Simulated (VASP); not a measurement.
Input of a VASP 6.6.1 run:

File INCAR:

```
SYSTEM = YbRu
PREC = Accurate
ENCUT = 520
EDIFF = 1E-7
ISMEAR = -1
SIGMA = 0.05
LREAL = .False.
LASPH = .True.
NELM = 150
ALGO = Normal
ISIF = 2
LWAVE = .False.
LCHARG = .False.
ISPIN = 2
MAGMOM = 1 1
LORBIT = 11
LMAXMIX = 6
GGA = PE
NBANDS = 30
```

File KPOINTS:

```
Automatic mesh
0
Gamma
  6 6 6
  0 0 0
```

Contents of POSCAR:

```
YbRu
1.0
    0.0000000000      2.7745200000      2.7745200000
    2.7745200000      0.0000000000      2.7745200000
    2.7745200000      2.7745200000      0.0000000000
Yb Ru
1 1
Direct
    0.5000000000      0.5000000000      0.5000000000
    0.0000000000      0.0000000000      0.0000000000
```

Contents of KPOINTS_OPT:

```
path GXWKGLUWLK,UX
15
line-mode
reciprocal
 0.0000000000  0.0000000000  0.0000000000  G
 0.5000000000  0.0000000000  0.5000000000  X

 0.5000000000  0.0000000000  0.5000000000  X
 0.5000000000  0.2500000000  0.7500000000  W

 0.5000000000  0.2500000000  0.7500000000  W
 0.3750000000  0.3750000000  0.7500000000  K

 0.3750000000  0.3750000000  0.7500000000  K
 0.0000000000  0.0000000000  0.0000000000  G

 0.0000000000  0.0000000000  0.0000000000  G
 0.5000000000  0.5000000000  0.5000000000  L

 0.5000000000  0.5000000000  0.5000000000  L
 0.6250000000  0.2500000000  0.6250000000  U

 0.6250000000  0.2500000000  0.6250000000  U
 0.5000000000  0.2500000000  0.7500000000  W

 0.5000000000  0.2500000000  0.7500000000  W
 0.5000000000  0.5000000000  0.5000000000  L

 0.5000000000  0.5000000000  0.5000000000  L
 0.3750000000  0.3750000000  0.7500000000  K

 0.6250000000  0.2500000000  0.6250000000  U
 0.5000000000  0.0000000000  0.5000000000  X
```

Potentials or basis: VASP PAW PBE potentials, release 64 (Yb, Ru_pv).

Run with:

```bash
$ cat potpaw_PBE.64/Yb/POTCAR potpaw_PBE.64/Ru_pv/POTCAR > POTCAR
$ mpirun -np 1 vasp_std > vasp.out
```

Question: Estimate the band gap along the path.

Answer: None (metal or under the smearing width).

Question: What does it give for the site moments?

Answer: Yb +0.24; Ru +0.71 μB.

Question: Predict the pressure.

Answer: 0.6 GPa.

Question: Predict the net moment.

Answer: 0.95 μB per cell.

Levels at the corners of the path, in eV from the Fermi level:
Spin up:
```
point  band 17  band 18  band 19  band 20  band 21  band 22  band 23  band 24
    Γ    -0.67    -0.67    -0.67    -0.67     6.20     6.20     6.20     8.59
    X    -0.58    -0.58    -0.37    -0.37     1.25     5.30     6.17     6.17
    X    -0.58    -0.58    -0.37    -0.37     1.25     5.30     6.17     6.17
    W    -0.64    -0.61    -0.34     0.23     2.70     2.88     2.88     7.04
    W    -0.64    -0.61    -0.34     0.23     2.70     2.88     2.88     7.04
    K    -0.54    -0.50    -0.33    -0.32     2.07     2.90     4.53     6.23
    K    -0.54    -0.50    -0.33    -0.32     2.07     2.90     4.53     6.23
    Γ    -0.67    -0.67    -0.67    -0.67     6.20     6.20     6.20     8.59
    Γ    -0.67    -0.67    -0.67    -0.67     6.20     6.20     6.20     8.59
    L    -0.36    -0.36     0.06     0.06     1.52     2.72     2.72     6.21
    L    -0.36    -0.36     0.06     0.06     1.52     2.72     2.72     6.21
    U    -0.54    -0.50    -0.33    -0.32     2.07     2.90     4.53     6.23
    U    -0.54    -0.50    -0.33    -0.32     2.07     2.90     4.53     6.23
    W    -0.64    -0.61    -0.34     0.23     2.70     2.88     2.88     7.04
    W    -0.64    -0.61    -0.34     0.23     2.70     2.88     2.88     7.04
    L    -0.36    -0.36     0.06     0.06     1.52     2.72     2.72     6.21
    L    -0.36    -0.36     0.06     0.06     1.52     2.72     2.72     6.21
    K    -0.54    -0.50    -0.33    -0.32     2.07     2.90     4.53     6.23
    U    -0.54    -0.50    -0.33    -0.32     2.07     2.90     4.53     6.23
    X    -0.58    -0.58    -0.37    -0.37     1.25     5.30     6.17     6.17
```
Spin down:
```tsv
point	band 15	band 16	band 17	band 18	band 19	band 20	band 21	band 22
Γ	-0.54	-0.54	-0.53	-0.41	-0.41	-0.41	6.37	6.37
X	-0.47	-0.47	-0.43	-0.39	0.23	0.23	1.25	5.56
X	-0.47	-0.47	-0.43	-0.39	0.23	0.23	1.25	5.56
W	-0.46	-0.44	-0.41	-0.41	0.25	0.45	2.76	3.10
W	-0.46	-0.44	-0.41	-0.41	0.25	0.45	2.76	3.10
K	-0.44	-0.44	-0.31	-0.27	-0.19	0.18	2.26	3.12
K	-0.44	-0.44	-0.31	-0.27	-0.19	0.18	2.26	3.12
Γ	-0.54	-0.54	-0.53	-0.41	-0.41	-0.41	6.37	6.37
Γ	-0.54	-0.54	-0.53	-0.41	-0.41	-0.41	6.37	6.37
L	-0.42	-0.40	-0.03	-0.03	0.45	0.45	1.88	2.74
L	-0.42	-0.40	-0.03	-0.03	0.45	0.45	1.88	2.74
U	-0.44	-0.44	-0.31	-0.27	-0.19	0.18	2.26	3.12
U	-0.44	-0.44	-0.31	-0.27	-0.19	0.18	2.26	3.12
W	-0.46	-0.44	-0.41	-0.41	0.25	0.45	2.76	3.10
W	-0.46	-0.44	-0.41	-0.41	0.25	0.45	2.76	3.10
L	-0.42	-0.40	-0.03	-0.03	0.45	0.45	1.88	2.74
L	-0.42	-0.40	-0.03	-0.03	0.45	0.45	1.88	2.74
K	-0.44	-0.44	-0.31	-0.27	-0.19	0.18	2.26	3.12
U	-0.44	-0.44	-0.31	-0.27	-0.19	0.18	2.26	3.12
X	-0.47	-0.47	-0.43	-0.39	0.23	0.23	1.25	5.56
```

Caveat: spin-orbit coupling is left out, which moves the levels of the heavy elements; without U or exact exchange the f levels are misplaced, which can close gaps and shift moments and volumes. The state reached can hang on the start; a lower one may exist.

Time and hardware: the PBE band structure behind this (2 atoms in its input) needed 7.7 min (wall time) on one MPI rank of Intel Xeon Platinum 8259CL (Skylake/Cascade Lake). The host was shared with other jobs, which can slow a run.
